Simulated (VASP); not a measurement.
# NaNiO2 (R-3m) in VASP: single point with r2SCAN

Aim: the single point of NaNiO2 with r2SCAN.

Program: VASP 6.6.1. These are calculated values, not measurements. Logs are shortened: lines on timing, memory, paths and dates and some standing lists are left out, and cuts for length are marked.

## 1. The cell of the first run

The structure is trigonal, space group R-3m (No. 166). Conventional cell: a = 2.833 Å, b = 2.833 Å, c = 15.689 Å, α = 90.00°, β = 90.00°, γ = 120.00°. Na (site symmetry -3m) has 6 O at 2.33 Å and 6 Na at 2.83 Å and 6 Ni at 3.08 Å within 3.1 Å. Within 2.5 Å of Ni (site symmetry -3m) lie 6 O at 1.90 Å. O (site symmetry 3m) has 3 Ni at 1.90 Å and 3 Na at 2.33 Å and 3 O at 2.53 Å within 2.6 Å.

## 2. Single point, r2SCAN

POSCAR

```
NaNiO2
1.0
    1.4167265800      2.4538414000      0.0000000000
   -1.4167265800      2.4538414000      0.0000000000
    0.0000000000     -1.6358946100      5.2295675100
Na Ni O
1 1 2
Direct
    0.0000000000      0.0000000000      0.0000000000
    0.5000000000      0.5000000000      0.5000000000
    0.2280000000      0.2280000000      0.6840000000
    0.7720000000      0.7720000000      0.3160000000
```

INCAR.step1

```
SYSTEM = NaNiO2
PREC = Accurate
ENCUT = 970
ISMEAR = 1
SIGMA = 0.054
LREAL = .FALSE.
LASPH = .TRUE.
NELM = 120
ISYM = 0
NBANDS = 28
GGA = PE
ALGO = Normal
EDIFF = 1E-5
LWAVE = .TRUE.
LCHARG = .FALSE.
GGA_COMPAT = .FALSE.
```

INCAR.step2

```
SYSTEM = NaNiO2
PREC = Accurate
ENCUT = 970
EDIFF = 1E-6
ISMEAR = 1
SIGMA = 0.054
LREAL = .FALSE.
LASPH = .TRUE.
NELM = 120
ALGO = Normal
ISIF = 2
LWAVE = .FALSE.
LCHARG = .FALSE.
METAGGA = R2SCAN
LMIXTAU = .TRUE.
ISYM = 0
NBANDS = 28
ISTART = 1
GGA_COMPAT = .FALSE.
```

KPOINTS

```
Automatic mesh
0
G
  10 10 5
  0 0 0
```

Potentials or basis: VASP PAW PBE potentials, release 64 (Na_sv, Ni_sv_GW, O).

Started as:

```console
cat potpaw_PBE.64/Na_sv/POTCAR potpaw_PBE.64/Ni_sv_GW/POTCAR potpaw_PBE.64/O/POTCAR > POTCAR
cp INCAR.step1 INCAR
mpirun -np 1 vasp_std > vasp.out
cp INCAR.step2 INCAR
mpirun -np 1 vasp_std > vasp.out
```

OUTCAR:

```text
SYSTEM = NaNiO2
   PREC = Accurate
   ENCUT = 970
   EDIFF = 1E-6
   ISMEAR = 1
   LREAL = .FALSE.
   LASPH = .TRUE.
   NELM = 120
   ISIF = 2
   METAGGA = R2SCAN
   ISYM = 0
   ISTART = 1

 ion  position               nearest neighbor table
   1  0.000  0.000  0.000-
   2  0.500  0.500  0.500-   3 1.90   4 1.90   3 1.90   3 1.90   4 1.90   4 1.90
   3  0.228  0.228  0.684-   2 1.90   2 1.90   2 1.90
   4  0.772  0.772  0.316-   2 1.90   2 1.90   2 1.90

IMPORTANT INFORMATION: All symmetrisations will be switched off!
NOSYMM: (Re-)initialisation of all symmetry stuff for point group C_1.

----------------------------------------------------------------------------------------

                                     Primitive cell

  volume of cell :      36.3604

  direct lattice vectors                    reciprocal lattice vectors
     1.416726580  2.453841400  0.000000000     0.352926251  0.203762150  0.063740147
    -1.416726580  2.453841400  0.000000000    -0.352926251  0.203762150  0.063740147
     0.000000000 -1.635894610  5.229567510     0.000000000  0.000000000  0.191220402

  length of vectors
     2.833452279  2.833452279  5.479464163     0.412478798  0.412478798  0.191220402

  position of ions in fractional coordinates (direct lattice)
     0.000000000  0.000000000  0.000000000
     0.500000000  0.500000000  0.500000000
     0.228000000  0.228000000  0.684000000
     0.772000000  0.772000000  0.316000000

  ion indices of the primitive-cell ions
   primitive index   ion index
                 1           1
                 2           2
                 3           3
                 4           4

----------------------------------------------------------------------------------------

 KPOINTS: Automatic mesh

Automatic generation of k-mesh.
 Grid dimensions read from file:
 generate k-points for:   10   10    5

 Generating k-lattice:

  Cartesian coordinates                     Fractional coordinates (reciprocal lattice)
     0.035292625  0.020376215  0.006374015     0.100000000 -0.000000000  0.000000000
    -0.035292625  0.020376215  0.006374015    -0.000000000  0.100000000  0.000000000
     0.000000000  0.000000000  0.038244080     0.000000000  0.000000000  0.200000000

  Length of vectors
     0.041247880  0.041247880  0.038244080

  Shift w.r.t. Gamma in fractional coordinates (k-lattice)
     0.000000000  0.000000000  0.000000000

 -----------------------------------------------------------------------------
|                                                                             |
|           W    W    AA    RRRRR   N    N  II  N    N   GGGG   !!!           |
|           W    W   A  A   R    R  NN   N  II  NN   N  G    G  !!!           |
|           W    W  A    A  R    R  N N  N  II  N N  N  G       !!!           |
|           W WW W  AAAAAA  RRRRR   N  N N  II  N  N N  G  GGG   !            |
|           WW  WW  A    A  R   R   N   NN  II  N   NN  G    G                |
|           W    W  A    A  R    R  N    N  II  N    N   GGGG   !!!           |
|                                                                             |
|     Your reciprocal lattice and k-lattice belong to different lattice       |
|     classes:                                                                |
|                                                                             |
|        The reciprocal lattice is rhombohedral (trigonal),                   |
|        whereas your k-lattice is base-centered monoclinic.                  |
|                                                                             |
|     Results are often still useful ...                                      |
|                                                                             |
 -----------------------------------------------------------------------------

 WARNING: IBZKPT: internal override: KBLOWUP is changed to .FALSE.
      ... skipping the blow-up phase ...

 Subroutine IBZKPT returns following result:
 ===========================================

 Found    252 irreducible k-points:

 Following reciprocal coordinates:
            Coordinates               Weight
  0.000000  0.000000  0.000000      1.000000
  0.100000  0.000000  0.000000      2.000000
  0.200000  0.000000  0.000000      2.000000
  0.300000  0.000000 -0.000000      2.000000
  0.400000  0.000000 -0.000000      2.000000
  0.500000  0.000000 -0.000000      1.000000
[... 16 lines left out ...]
 -0.400000  0.200000  0.000000      2.000000
 -0.300000  0.200000  0.000000      2.000000
 [... further k-points ...]
   k-points           NKPTS =    252   k-points in BZ     NKDIM =    252   number of bands    NBANDS=     28
   number of dos      NEDOS =    301   number of ions     NIONS =      4
   total plane-waves  NPLWV =  50400
   dimension x,y,z NGX =    30 NGY =   30 NGZ =   56
   dimension x,y,z NGXF=    60 NGYF=   60 NGZF=  112
   ions per type =               1   1   2
   NGX,Y,Z   is equivalent  to a cutoff of  17.60, 17.60, 16.99 a.u.
   NGXF,Y,Z  is equivalent  to a cutoff of  35.20, 35.20, 33.98 a.u.
 SYSTEM =  NaNiO2
   PREC   = accura    normal or accurate (medium, high low for compatibility)
   ISTART =      1    job   : 0-new  1-cont  2-samecut
   ICHARG =      0    charge: 1-file 2-atom 10-const
   ISPIN  =      1    spin polarized calculation?
   LNONCOLLINEAR =      F non collinear calculations
   LSORBIT =      F    spin-orbit coupling
   LASPH  =      T    aspherical Exc in radial PAW
   ENCUT  =  970.0 eV  71.29 Ry    8.44 a.u.   7.20  7.20 13.91*2*pi/ulx,y,z
   NELM   =    120;   NELMIN=  2; NELMDL=  0     # of ELM steps
   EDIFF  = 0.1E-05   stopping-criterion for ELM
   LREAL  =      F    real-space projection
   EDIFFG = 0.1E-04   stopping-criterion for IOM
   NSW    =      0    number of steps for IOM
   IBRION =     -1    ionic relax: 0-MD 1-quasi-New 2-CG
   NFREE  =      0    steps in history (QN), initial steepest desc. (CG)
   ISIF   =      2    stress and relaxation
   ISYM   =      0    0-nonsym 1-usesym 2-fastsym
   POTIM  = 0.5000    time-step for ionic-motion
   TEBEG  =    0.0;   TEEND  =   0.0 temperature during run
   PSTRESS=    0.0 pullay stress
   NELECT =      39.0000    total number of electrons
   NUPDOWN=      -1.0000    fix difference up-down
   EMIN   =  10.00;   EMAX   =-10.00  energy-range for DOS
   EFERMI =   0.00;   METHOD = LEGACY
   ISMEAR =     1;   SIGMA  =   0.05  broadening in eV -4-tet -1-fermi 0-gaus
   EFERMI_NEDOS =   21; number of points for ismear=-14 and -15
   IALGO  =     38    algorithm
   IMIX   =      4    mixing-type and parameters
     AMIX     =   0.40;   BMIX     =  1.00
     AMIX_MAG =   1.60;   BMIX_MAG =  1.00
  volume/ion in A,a.u.               =       9.09        61.34
  Fermi-wavevector in a.u.,A,eV,Ry     =   1.675793  3.166789 38.208980  2.808281
  Thomas-Fermi vector in A             =   2.760349
   LORBIT       =      0    0 simple, 1 ext, 2 COOP (PROOUT), +10 PAW based schemes
   METAGGA = R2SCAN    functional components
   LHFCALC =     F    Hartree Fock is set to
   AEXX    =    0.0000 exact exchange contribution
   IVDW    =     0    specifies the selected vdW correction
   LEPSILON=     F    determine dielectric tensor
   LRPA    =     F    only Hartree local field effects (RPA)
 non-spin polarized calculation
 Methfessel and Paxton  Order N= 1 SIGMA  =   0.05
  energy-cutoff  :      970.00
  volume of cell :       36.36
 maximum number of plane-waves:      2512
 NGX is ok and might be reduce to    30
   NGX = 15   NGY = 15   NGZ = 27

 number of electron      39.0000006 magnetization

 Free energy of the ion-electron system (eV)
  ---------------------------------------------------
  ext. energy  EPLUGINS =         0.00000000
  ---------------------------------------------------
  free energy    TOTEN  =       -33.39963731 eV

  energy without entropy =      -33.39961765  energy(sigma->0) =      -33.39963076

 E-fermi :   6.5616     XC(G=0): -12.5776

 val. band max:        6.5568315271   @ k =   0.4000   0.4000   0.2000
 cond. band min:       6.5623025811   @ k =  -0.3000   0.3000   0.2000
 fundamental gap:      0.0054710540
 Fermi energy:         6.5616189886

 k-point     1 :       0.0000    0.0000    0.0000
  band No.  band energies     occupation
      1    -102.1242      2.00000
      2     -61.0410      2.00000
      3     -61.0401      2.00000
      4     -61.0157      2.00000
      5     -48.1587      2.00000
      6     -18.6752      2.00000
[... 20 lines left out ...]
     27      24.0428      0.00000
     28      25.2364      0.00000

 k-point     2 :       0.1000    0.0000    0.0000
  band No.  band energies     occupation
      1    -102.1239      2.00000
      2     -61.0446      2.00000
      3     -61.0418      2.00000
      4     -61.0151      2.00000
      5     -48.1547      2.00000
      6     -18.6596      2.00000
[... 20 lines left out ...]
     27      24.4025      0.00000
     28      25.0862      0.00000

 k-point     3 :       0.2000    0.0000    0.0000
  band No.  band energies     occupation
      1    -102.1230      2.00000
      2     -61.0555      2.00000
      3     -61.0444      2.00000
      4     -61.0134      2.00000
      5     -48.1442      2.00000
      6     -18.6224      2.00000
[... 20 lines left out ...]
     27      24.7484      0.00000
     28      25.2274      0.00000

 k-point     4 :       0.3000    0.0000   -0.0000
  band No.  band energies     occupation
      1    -102.1218      2.00000
      2     -61.0690      2.00000
      3     -61.0477      2.00000
      4     -61.0114      2.00000
      5     -48.1312      2.00000
      6     -18.7376      2.00000
[... 578 lines left out ...]
     27      22.0045      0.00000
     28      22.5549      0.00000

 k-point    23 :      -0.4000    0.2000    0.0000
  band No.  band energies     occupation
      1    -102.1202      2.00000
      2     -61.0788      2.00000
      3     -61.0608      2.00000
      4     -61.0087      2.00000
      5     -48.1133      2.00000
      6     -18.8130      2.00000
[... 20 lines left out ...]
     27      21.4100      0.00000
     28      22.4125      0.00000

 k-point    24 :      -0.3000    0.2000    0.0000
  band No.  band energies     occupation
      1    -102.1205      2.00000
      2     -61.0767      2.00000
      3     -61.0587      2.00000
      4     -61.0092      2.00000
      5     -48.1166      2.00000
      6     -18.7987      2.00000
[... 20 lines left out ...]
     27      21.6524      0.00000
     28      21.8328      0.00000

 [... further k-points ...]

------------------------ aborting loop because EDIFF is reached ----------------------------------------

  FORCE on cell =-STRESS in cart. coord.  units (eV):
  Direction    XX          YY          ZZ          XY          YZ          ZX
  --------------------------------------------------------------------------------------
  -------------------------------------------------------------------------------------
  Total        4.6320161      4.6318356      2.1453042      0.0000085      0.0010139     -0.0000007
  in kB      204.1043896    204.0964330     94.5303266      0.0003763      0.0446783     -0.0000303
  external PRESSURE =     167.5770497 kB  Pullay stress =       0.0000000 kB

 VOLUME and BASIS-vectors are now :
 -----------------------------------------------------------------------------
  energy-cutoff  :      970.00
  volume of cell :       36.36
      direct lattice vectors                 reciprocal lattice vectors
     1.416726580  2.453841400  0.000000000     0.352926251  0.203762150  0.063740147
    -1.416726580  2.453841400  0.000000000    -0.352926251  0.203762150  0.063740147
     0.000000000 -1.635894610  5.229567510     0.000000000  0.000000000  0.191220402

 POSITION                                       TOTAL-FORCE (eV/Angst)
 -----------------------------------------------------------------------------------
      0.00000      0.00000      0.00000         0.000003     -0.000010      0.000028
      0.00000      1.63589      2.61478        -0.000013      0.000022     -0.000281
      0.00000     -0.00000      3.57702         0.000005      0.001010      1.348127
      0.00000      3.27179      1.65254         0.000005     -0.001021     -1.347874
 -----------------------------------------------------------------------------------
    total drift:                               -0.000019      0.000022     -0.000345

  FREE ENERGIE OF THE ION-ELECTRON SYSTEM (eV)
  ---------------------------------------------------
  free  energy   TOTEN  =       -33.3996373124 eV

  energy  without entropy=      -33.3996176477  energy(sigma->0) =      -33.39963076
```

Run time: 65 min. Hardware: 1 thread of Intel Xeon Platinum 8259CL at 2.50GHz (Skylake/Cascade Lake), shared host; peak memory 0.77 GiB.

Results:

| Property | Result |
| --- | --- |
| Free energy | -33.3996 eV |
| Pressure | 16.8 GPa |
| Largest force | 1.348 eV/Å |
| Band gap on the k mesh | zero (an odd number of electrons rules out a gap without spin polarisation) |

Forces on the atoms (eV/Å):
```
Na   0.000  0.000  0.000
Ni   0.000  0.000  0.000
O    0.000  0.001  1.348
O    0.000 -0.001 -1.348
```

Stress tensor (GPa, compression positive):
```
20.41  0.00  0.00
 0.00 20.41  0.00
 0.00  0.00  9.45
```

Levels at points of the mesh, in eV from the Fermi level:
```tsv
k point	band 18	band 19	band 20	band 21	band 22	band 23
(0.00, 0.00, 0.00)	-3.25	-2.32	0.74	0.74	3.33	7.95
(0.50, 0.00, 0.00)	-2.93	-2.53	0.09	0.62	8.19	8.57
(0.00, 0.50, 0.00)	-2.93	-2.53	0.09	0.62	8.19	8.57
(0.50, 0.50, 0.00)	-2.93	-2.57	0.23	0.63	6.88	8.64
```

Caveat: the stress differs along the axes, from 9 to 20 GPa; the PAW data sets were made with another functional, which shifts forces and pressure a little; an odd number of electrons without spin polarisation forces a metal; a magnetic or distorted state may lie lower; the run has no spin polarisation; semilocal functionals often make such compounds metallic where correlation or magnetic order opens a gap, which also shifts bond lengths.
